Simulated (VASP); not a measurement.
Calculation: PBE GGA with D3 dispersion (Becke-Johnson damping), VASP's PBE PAW potentials (set 64) (plane waves; VASP).

VASP input:

File KPOINTS:
```
k-points along high-symmetry lines
10
Line-mode
Reciprocal
  0.000000   0.000000   0.000000 ! GAMMA
 -0.000000   0.500000   0.000000 ! M

 -0.000000   0.500000   0.000000 ! M
 -0.333333   0.666667   0.000000 ! K

 -0.333333   0.666667   0.000000 ! K
  0.000000   0.000000   0.000000 ! GAMMA

  0.000000   0.000000   0.000000 ! GAMMA
  0.000000   0.000000   0.500000 ! A

  0.000000   0.000000   0.500000 ! A
 -0.000000   0.500000   0.500000 ! L

 -0.000000   0.500000   0.500000 ! L
 -0.333333   0.666667   0.500000 ! H

 -0.333333   0.666667   0.500000 ! H
  0.000000   0.000000   0.500000 ! A

 -0.000000   0.500000   0.500000 ! L
 -0.000000   0.500000   0.000000 ! M

 -0.333333   0.666667   0.500000 ! H
 -0.333333   0.666667   0.000000 ! K
```

### INCAR
```
SYSTEM = Tm
PREC = Accurate; ENCUT = 520; LREAL = .FALSE.
LASPH = .TRUE.; ICHARG = 11
EDIFF = 1E-7; NELM = 100; ALGO = Normal
LMAXMIX = 6
ISMEAR = 0; SIGMA = 0.05
GGA = PE; IVDW = 12
LWAVE = .FALSE.; LCHARG = .FALSE.; LORBIT = 11
```

File POSCAR:
```
Tm
1
    1.7574959016    -3.0440722647     0.0000000000
    1.7574959016     3.0440722647     0.0000000000
    0.0000000000     0.0000000000     5.4347392100
Tm
2
Direct
  0.3333330000   0.6666670000   0.2500000000
  0.6666670000   0.3333330000   0.7500000000
```

POTCAR, in this order: Tm_3 (PBE.64 set). Program: vasp_std. Read from the step before: CHGCAR.

What VASP printed:

### OSZICAR
```
       N       E                     dE             d eps       ncg     rms          rms(c)
DAV:   1     0.673213818108E+02    0.67321E+02   -0.84718E+03  2348   0.131E+03
DAV:   2    -0.432393010390E+01   -0.71645E+02   -0.70339E+02  2411   0.403E+02
DAV:   3    -0.911443897545E+01   -0.47905E+01   -0.43587E+01  3820   0.627E+01
DAV:   4    -0.923566967327E+01   -0.12123E+00   -0.11949E+00  3746   0.864E+00
DAV:   5    -0.923728872847E+01   -0.16191E-02   -0.16180E-02  3276   0.865E-01
DAV:   6    -0.923732850735E+01   -0.39779E-04   -0.39767E-04  3606   0.130E-01
DAV:   7    -0.923732937403E+01   -0.86668E-06   -0.86642E-06  3363   0.152E-02
DAV:   8    -0.923732938598E+01   -0.11951E-07   -0.11847E-07  2674   0.187E-03
   1 F= -.99288281E+01 E0= -.99264663E+01  d E =-.472361E-02
```

File OUTCAR:
```
 val. band max:        3.1666307654   @ k =   0.0000   0.3333   0.0000

 cond. band min:       3.1725972452   @ k =  -0.2593   0.5185   0.5000



 k-point     1 :       0.0000    0.0000    0.0000
  band No.  band energies     occupation
      1     -22.5585      2.00000
      2     -22.0171      2.00000
      3     -22.0171      2.00000
      4     -21.9059      2.00000
      5     -21.9059      2.00000
      6     -21.8540      2.00000
      7      -2.6898      2.00000
      8       0.7274      2.00000
      9       4.1910      0.00000
     10       5.1140      0.00000
     11       5.1140      0.00000
     12       5.6525      0.00000
     13       5.8989      0.00000

 k-point     2 :       0.0000    0.0556    0.0000
  band No.  band energies     occupation
      1     -22.5522      2.00000
      2     -22.0294      2.00000
      3     -22.0215      2.00000
      4     -21.9191      2.00000
      5     -21.9074      2.00000
      6     -21.8573      2.00000
      7      -2.6133      2.00000
      8       0.8027      2.00000
      9       4.1108      0.00000
     10       4.8911      0.00000
     11       5.1863      0.00000
     12       5.7874      0.00000
     13       5.8330      0.00000

 k-point     3 :       0.0000    0.1111    0.0000
  band No.  band energies     occupation
      1     -22.5336      2.00000
      2     -22.0647      2.00000
      3     -22.0338      2.00000
      4     -21.9565      2.00000
      5     -21.9117      2.00000
      6     -21.8669      2.00000
      7      -2.3883      2.00000
      8       1.0198      2.00000
      9       3.8882      0.00000
     10       4.4775      0.00000
     11       5.4017      0.00000
     12       5.5328      0.00000
     13       5.9786      0.00000

 k-point     4 :       0.0000    0.1667    0.0000
  band No.  band energies     occupation
      1     -22.5039      2.00000
      2     -22.1189      2.00000
      3     -22.0522      2.00000
      4     -22.0125      2.00000
...
```

The 4f electrons are frozen in the core of the lanthanide potential, so 4f levels and their magnetism are missing. Tm is a metal: the "val. band max" and "cond. band min" that VASP prints are only the sampled levels next to the Fermi level, not the edges of a gap. The density is held fixed in this step, so its total energy and stress have no physical meaning.

The compound is Tm in the hcp structure. It was relaxed first.
